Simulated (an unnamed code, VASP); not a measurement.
**MoS2: VASP beside the unnamed code**

One calculation is typed for both programs; each brings its own data sets. How far apart do they land? The cell is taken from a series of runs on this material, whose earlier steps may have relaxed, scaled, displaced or heated it; both programs get it as it stands.

Main program and level: unnamed code; plane waves, with VASP 6.6.1 beside it; HSE06.

## (1) The structure

The cell holds 3 atoms: 1 Mo and 2 S. Its edges and angles: a = 3.137 Å, b = 3.137 Å, c = 29.500 Å, α = 90.0°, β = 90.0°, γ = 120.0°. Vacuum lies along c.

As a file:

```cif
data_structure
_symmetry_space_group_name_H-M 'P 1'
_symmetry_Int_Tables_number 1
_cell_length_a 3.1368
_cell_length_b 3.1368
_cell_length_c 29.5000
_cell_angle_alpha 90.000
_cell_angle_beta 90.000
_cell_angle_gamma 120.000
_cell_volume 251.37
loop_
_atom_site_label
_atom_site_type_symbol
_atom_site_fract_x
_atom_site_fract_y
_atom_site_fract_z
_atom_site_occupancy
Mo1 Mo 0.33333 0.66667 0.50000 1
S2 S 0.66667 0.33333 0.55353 1
S3 S 0.66667 0.33333 0.44647 1
```

## (2) the unnamed code: single point, HSE06

The unnamed code runs on its default PAW (the set named soft_2) files.

A single point takes one fixed geometry, so differences don't come from the geometry; what else differs is listed under the comparison.

input.yaml reads:

```yaml
crystal:
  lattice:
    - [3.1367688225, 0.0, 0.0]
    - [-1.5683844112, 2.7165214861, 0.0]
    - [0.0, 0.0, 29.5]
  atoms:
    - { symbol: Mo, position: [0.3333333333, 0.6666666667, 0.5] }
    - { symbol: S, position: [0.6666666667, 0.3333333333, 0.5535268813] }
    - { symbol: S, position: [0.6666666667, 0.3333333333, 0.4464731187] }
  periodic: [true, true, false]
kpoints:
  mp_grid: { grid: [6, 6, 1] }
  band_path:
    path: [[0.0, 0.0, 0.0], [0.5, 0.0, 0.0], [0.3333333333, 0.3333333333, 0.0]]
    npoints: 1
hamiltonian:
  xc: hse06
scf:
  occupations: { method: fixed }
  n_extra_bands: 5
output:
  eigenvalues: true
  write_density: true
  write_potential: true
  elf: true
  volumetric_format: npy
```

Run with:

```
$ dft run input.yaml --threads 3 --pin off --max-ram 92160MiB --backend cuda --devices 1 --max-vram 13GiB --events-out ev --progress --plain --runs-dir out
```

Numbers of over 12 decimals in the logs are rounded to 6 here.

The log of the run:

```text
scf.n_extra_bands = 5 over 13 filled bands (N_el = 26.0): the run solves 18 bands
GPUs: using 1 of 1 available (devices: 1).
Engine: dft, x86_64-unknown-linux-gnu
Pseudopotentials: kind: paw
Pseudopotential: Mo, paw, valence charge 14, recommended cutoff 420 eV (normal), Mo.paw
Pseudopotential: S, paw, valence charge 6, recommended cutoff 420 eV (normal), S.paw
Functional definition: HSE06
  parameter a = 0.25
  parameter omega = 0.11/bohr
  exchange = pbe_x - a*pbe_x_sr(omega) + a*exact_x_sr(omega)
  correlation = pbe_c
davidson cushion auto → on  (no smearing: the cushion is to keep the highest requested band from converging to the state above it; pin scf.eigensolver.cushion to override)
device memory: the entry about to start is reckoned to put 2.0 GiB on a device that reports 55.7 GiB free (of which the cap on the GPU budget leaves the run 13.0 GiB)
GPU FFT provider: cuFFT
GPU libraries: cuBLAS 13.8.2, cuFFT 12.4.0, cuSOLVER 12.3.4
Crystal: 3 atoms, lattice volume = 251.372 Å³
Basis set: ecut = 420 eV, 4863 PW (Γ)
Bands: 18, of which v1, the nominal top of the filled ones, is band 13 counted from 1 (12 counted from 0)
Symmetry: 12 space group operations
Space group: P-6m2 (ITA 187), of the structure as read, at distance tolerance 6.3e-5 Å
k-points: 7 of 36 (time reversal used)
Non-local potential: Mo, projectors of the file, l = 0: 3, l = 1: 2, l = 2: 2, l = 3: 1
Non-local potential: S, projectors of the file, l = 0: 2, l = 1: 2, l = 2: 2
PAW form: soft (Blöchl's): semilocal exchange-correlation on the pseudo side does not see the compensation charge
PAW frozen core: Mo, regenerated for the run's functional, and the local potential with it (the file was generated under x = pbe(κ = 0.804, μ = 0.219515), c = pbe(β = 0.066725))
PAW frozen core: S, regenerated for the run's functional, and the local potential with it (the file was generated under x = pbe(κ = 0.804, μ = 0.219515), c = pbe(β = 0.066725))
PAW one-centre angular grid: Mo, 590 points (default); XC on 64 Gauss nodes
PAW one-centre angular grid: S, 110 points (default); XC on 64 Gauss nodes
Initial density: superposition of atomic densities (neutral atoms: chi_scale 0, normalization atom), corrected by the library's trained network
Initial wavefunctions: pseudopotential atomic-orbital guess
GPU buffer pool allocated for 115200 grid points (all kernels)
GPU transforms: local potential and band sums: pruned to the plane-wave sphere, on 24×24×200
Functional: x = pbe(κ = 0.804, μ = 0.219515), c = pbe(β = 0.066725), warm-up for x = pbe(κ = 0.804, μ = 0.219515) + 0.25 (exact − pbe) at short range (hse, ω = 0.207870 Å⁻¹), c = pbe(β = 0.066725); HSE06 as pw.x's `hse` composes it (authors' and Libxc's form: `xc: wpbeh`)
SCF iter   1: F=—  HF=-6762.781822 eV  |F-HF|=—  |Δ(HF+E_count)|=         —  Δρ=2.63e-3  dr2=5.77e-3  ethr=1.77e-3  ⟨swp⟩=12.1  Hψ=673  notcnv=0
preconditioner: auto → none  [insulator: Δε(μ)=1.858 eV  Ē_g=8.881 eV  n_scr=16 (ndim 8)  ℏωp=9.9 eV  f_vac=0.760]
SCF iter   2: F=—  HF=-6762.789829 eV  |F-HF|=—  |Δ(HF+E_count)|=   8.01e-3  Δρ=1.58e-3  dr2=6.61e-3  ethr=2.22e-5  ⟨swp⟩=5.4  Hψ=459  notcnv=0  defer=2
SCF iter   3: F=—  HF=-6762.792454 eV  |F-HF|=—  |Δ(HF+E_count)|=   2.63e-3  Δρ=1.49e-3  dr2=1.30e-2  ethr=2.22e-5  ⟨swp⟩=4.3  Hψ=356  notcnv=0  defer=1
SCF iter   4: F=—  HF=-6762.791051 eV  |F-HF|=—  |Δ(HF+E_count)|=   1.40e-3  Δρ=7.82e-4  dr2=6.64e-4  ethr=2.22e-5  ⟨swp⟩=3.3  Hψ=311  notcnv=0  defer=1
iter 5 solved again at ethr=1.89e-7 eV; its pass at ethr=2.55e-6 eV (dr2=4.91e-5 eV) is discarded
SCF iter   5: F=-6762.791951 eV  HF=-6762.792000 eV  |F-HF|=4.91e-5  |Δ(HF+E_count)|=   9.49e-4  Δρ=9.89e-5  dr2=5.57e-5  ethr=1.89e-7  ⟨swp⟩=4.6  Hψ=716  notcnv=0  defer=4
eigensolver tolerance schedule calibrated: the retry pair's looser diagonalisation under-reported the residual by θ = 0.12 (0.11/decade); ethr = c·dr2/N_el runs at the constant in force after the calibration composes with the one it found (an armed cap, an earlier calibration), c = 9.1e-2
SCF 1 stopped early in 5 iterations: F = -6762.791951 eV  dr2 = 5.57e-5
  greatest PAW one-centre occupation: 0.998 electrons in one spin orbital (limit 2), on the Mo atom at site 0 (counted from 0), in its partial waves of l = 0
device memory: the entry about to start is reckoned to put 2.7 GiB on a device that reports 55.7 GiB free (of which the cap on the GPU budget leaves the run 13.0 GiB)
GPU FFT provider: cuFFT
GPU libraries: cuBLAS 13.8.2, cuFFT 12.4.0, cuSOLVER 12.3.4
Initial density: handed on by an earlier stage of this run
Initial wavefunctions: those handed on with the density
GPU buffer pool allocated for 115200 grid points (all kernels)
GPU transforms: local potential and band sums: pruned to the plane-wave sphere, on 24×24×200
Functional: x = pbe(κ = 0.804, μ = 0.219515) + 0.25 (exact − pbe) at short range (hse, ω = 0.207870 Å⁻¹), c = pbe(β = 0.066725); HSE06 as pw.x's `hse` composes it (authors' and Libxc's form: `xc: wpbeh`)
Exchange kernel: α = 0.2500, screened, ω = 0.2079 Å⁻¹, Wigner–Seitz truncation, v(0) = 1044.1154 eV·Å³, q-mesh 6×6×1, nearest image of the exchange supercell L = 18.82 Å, pair-density grid 15×15×128, without the augmentation charges, whose exchange is taken in its separable form by FFT convolution over the k-point mesh (sized by the pseudopotential files, 20×20×200 at the most), smooth part of the exact exchange by density-matrix convolution in up to 4.22 GiB of GPU memory as planned if the GPU has room (build and FFT work areas not counted)
Frozen-core exchange: fock
SCF iter   1: F=—  HF=-6765.841436 eV  |F-HF|=—  |Δ(HF+E_count)|=         —  Δρ=5.53e-3  dr2=1.60e-1  ethr=2.14e-6  ⟨swp⟩=10.9  Hψ=689  notcnv=0
preconditioner: auto → none  [insulator: Δε(μ)=2.396 eV  Ē_g=10.364 eV  n_scr=16 (ndim 8)  ℏωp=9.9 eV  f_vac=0.762]
SCF iter   2: F=—  HF=-6765.886672 eV  |F-HF|=—  |Δ(HF+E_count)|=   4.52e-2  Δρ=7.58e-3  dr2=4.92e-1  ethr=2.14e-6  ⟨swp⟩=7.3  Hψ=645  notcnv=0  defer=2  recentre
SCF iter   3: F=—  HF=-6765.813099 eV  |F-HF|=—  |Δ(HF+E_count)|=   7.36e-2  Δρ=1.77e-3  dr2=1.14e-2  ethr=2.14e-6  ⟨swp⟩=6.3  Hψ=588  notcnv=0
SCF iter   4: F=—  HF=-6765.817526 eV  |F-HF|=—  |Δ(HF+E_count)|=   4.43e-3  Δρ=8.17e-4  dr2=2.32e-3  ethr=2.14e-6  ⟨swp⟩=4.4  Hψ=433  notcnv=0
SCF iter   5: F=—  HF=-6765.817059 eV  |F-HF|=—  |Δ(HF+E_count)|=   4.67e-4  Δρ=2.33e-4  dr2=1.20e-4  ethr=2.14e-6  ⟨swp⟩=3.4  Hψ=373  notcnv=0
SCF iter   6: F=—  HF=-6765.817394 eV  |F-HF|=—  |Δ(HF+E_count)|=   3.35e-4  Δρ=1.89e-4  dr2=2.52e-4  ethr=1.87e-7  ⟨swp⟩=4.7  Hψ=428  notcnv=0
SCF iter   7: F=-6765.817352 eV  HF=-6765.817352 eV  |F-HF|=1.49e-7  |Δ(HF+E_count)|=   4.17e-5  Δρ=9.78e-6  dr2=7.06e-7  ethr=1.87e-7  ⟨swp⟩=3.4  Hψ=352  notcnv=0
SCF 2 stopped early in 7 iterations: F = -6765.817352 eV  dr2 = 7.06e-7
hybrid outer 1: dexx = +8.177e-3 eV, tail = 1.10e-5 eV
GPU FFT provider: cuFFT
GPU libraries: cuBLAS 13.8.2, cuFFT 12.4.0, cuSOLVER 12.3.4
GPU buffer pool allocated for 115200 grid points (all kernels)
GPU transforms: local potential and band sums: pruned to the plane-wave sphere, on 24×24×200
Exchange kernel: α = 0.2500, screened, ω = 0.2079 Å⁻¹, Wigner–Seitz truncation, v(0) = 1044.1154 eV·Å³, q-mesh 6×6×1, nearest image of the exchange supercell L = 18.82 Å, pair-density grid 15×15×128, without the augmentation charges, whose exchange is taken in its separable form by FFT convolution over the k-point mesh (sized by the pseudopotential files, 20×20×200 at the most), smooth part of the exact exchange by density-matrix convolution in up to 4.22 GiB of GPU memory as planned if the GPU has room (build and FFT work areas not counted)
Frozen-core exchange: fock
SCF iter   1: F=—  HF=-6765.817328 eV  |F-HF|=—  |Δ(HF+E_count)|=         —  Δρ=1.82e-5  dr2=5.95e-7  ethr=2.12e-7  ⟨swp⟩=3.6  Hψ=313  notcnv=0
preconditioner: auto → none  [insulator: Δε(μ)=2.349 eV  Ē_g=10.299 eV  n_scr=16 (ndim 8)  ℏωp=9.9 eV  f_vac=0.762]
iter 2 solved again at ethr=1.19e-10 eV; its pass at ethr=1.61e-9 eV (dr2=3.08e-8 eV) is discarded
SCF iter   2: F=-6765.817328 eV  HF=-6765.817328 eV  |F-HF|=9.37e-10  |Δ(HF+E_count)|=   3.88e-8  Δρ=7.32e-6  dr2=4.62e-8  ethr=1.19e-10  ⟨swp⟩=3.6  Hψ=705  notcnv=0  defer=2
SCF 3 converged in 2 iterations: F = -6765.817328 eV  dr2 = 4.62e-8
hybrid outer 2: dexx = +1.719e-7 eV, tail = 1.01e-7 eV, Δε = 1.02e-3 eV (about 9.85e-5 eV left of the loop's levels)
device memory: the entry about to start is reckoned to put 0.8 GiB on a device that reports 53.2 GiB free (of which the cap on the GPU budget leaves the run 13.0 GiB)
NSCF: frozen V_eff on 3 k-points
WARN: The output density's exchange-correlation potential varies sharply where the density is thin. Do not read a vacuum level from v_tot or v_xc, or from such a field of the output density. On a cell that repeats whose density bears no net charge and no dipole along the vacuum's axis use v_es (v_loc + v_h of the components); under efield.dipole_correction with no amplitude use v_es + v_field, which holds any externa [...]
hybrid SCF converged: 2 outer / 9 inner (+5 warm-up), last move |dexx| = 1.72e-7 eV, tail = 1.01e-7 eV
Stability not checked: this state was not tested for a lower state beside it, because the functional holds exact exchange (a hybrid, or Hartree-Fock), whose exchange loop this test does not read (fock_operator; see scf.lower_state_search)
Free energy (F): -6765.817329 eV
Frozen-core exchange: fock
Harris-Foulkes:  -6765.817329 eV  (|F-HF|=9.37e-10)
Internal energy: -6765.817329 eV  (E = F + TS)
E sigma→0 (E₀):  -6765.817329 eV
Fermi energy:    -6.312825 eV
--- Per-component energies (eV) ---
  E_band       = -621.812357
  E_kinetic    = 654.213587
  E_local      = -44387.163620  (includes V_loc(G=0)·N_el)
  E_nonlocal   = 196.973688
  E_hartree    = 21756.188153
  E_xc         = -303.577134
  E_vxc        = -323.247799  (∫ρ·V_xc dr)
  E_exx        = -64.438832  (= α·E_x^exact, valence–valence)
  E_paw        = -4413.896840  (= ΣΔE_a)
  E_vpaw       = -146.095218  (= ΣTr[D̂ρ^β])
  E_aug_tail   = 0.000039  (compensation charges beyond the density's cutoff)
  E_ewald      = 19796.509571
  E_core_change = -0.625942  (= ΣΔE_core)
  E_smearing   = -0.000000  (= −TS)
  E_closure    = 0.000000  (closes the sum)
  Σ components = -6765.817329   (vs F -6765.817329, Δ=-1.82e-12)
--- Band table (eV; the first three rows and the last of 7) ---
  k-point 0: bands = [... 9 lower, -8.6052, -7.8883, -7.8883, -6.5551, -2.7045, -2.7045, -2.5052, -2.5052, ... 1 higher]
  k-point 1: bands = [... 9 lower, -8.7623, -8.5418, -7.6871, -6.8298, -3.3930, -2.9561, -2.9116, -2.0340, ... 1 higher]
  k-point 2: bands = [... 9 lower, -9.4938, -8.3861, -7.7965, -7.5382, -3.3689, -3.3496, -2.0450, -1.2379, ... 1 higher]
  k-point 6: bands = [... 9 lower, -10.4269, -9.7207, -8.9972, -6.3128, -3.9634, -2.5635, -1.8968, -0.2400, ... 1 higher]
  the weakly bound empty levels are not read free of the cell's end (exact_exchange)
```

Elapsed: 20 s, on 1 × NVIDIA H100 80GB HBM3 (shared by up to 6 runs) with 3 threads of AMD EPYC 7R13 (Zen 3), shared host; peak memory 1.4 GiB.

In the SCF lines HF is the Harris–Foulkes energy and dr2 the Hartree energy of the density residual, in eV; the loop may stop once dr2 is under the threshold and the program's other checks hold. Hψ counts applications of the Hamiltonian.

(Continued in part 2 of 2.)

[Lines on the potential files, build, host, timing and source positions are cut from VASP's logs without a mark.]

[Logs are printed without paths, hosts, clocks, repeated set-up lines and the standing remarks that a program may print on its own settings, such as how far it seeks lower states.]

[Hosts, paths, dates, database ids (printed as entryN), source tags and the programs' standing remarks are cut or masked in the printed files.]

[VASP runs that did not converge can be left out without a line of their own.]
